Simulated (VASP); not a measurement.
Level of theory: LDA (Ceperley-Alder, Perdew-Zunger), VASP's LDA PAW potentials (set 64) (plane waves; VASP 6.6.1).

Input for VASP

KPOINTS:
```
Regular mesh
0
Gamma
  9 9 9
0 0 0
```

File POSCAR:
```
LiI
1.0
  0.0000000000   2.9024681097   2.9024681097
  2.9024681097   0.0000000000   2.9024681097
  2.9024681097   2.9024681097   0.0000000000
Li I
1 1
Cart
  0.0000000000   0.0000000000   0.0000000000
  2.9024681097   2.9024681097   2.9024681097
```

### INCAR
```
SYSTEM  =  LiI
PREC  =  Accurate; ENCUT  =  520; LREAL  =  .False.
LASPH  =  .True.
EDIFF  =  1E-7; NELM  =  100; ALGO  =  Normal
LMAXMIX  =  4
ISMEAR  =  -5
ISIF  =  2
LWAVE  =  .False.; LCHARG  =  .True.; LORBIT  =  11
NEDOS  =  601
```

POTCAR, in this order: Li_sv I (LDA.64 set). Program: vasp_std.

What will the output report for the number of irreducible k-points (NKPTS), number of bands (NBANDS), largest plane-wave count, number of space-group operations, FFT grid (NGX, NGY, NGZ)?

```json
{
 "number of irreducible k-points (NKPTS)": "35",
 "number of bands (NBANDS)": "9",
 "largest_plane_wave_count": "1363",
 "number_of_space_group_operations": "48",
 "FFT grid (NGX, NGY, NGZ)": "32 × 32 × 32"
}
```

The compound is LiI in the rock salt structure. It was relaxed first, which changed the volume by -10 %.
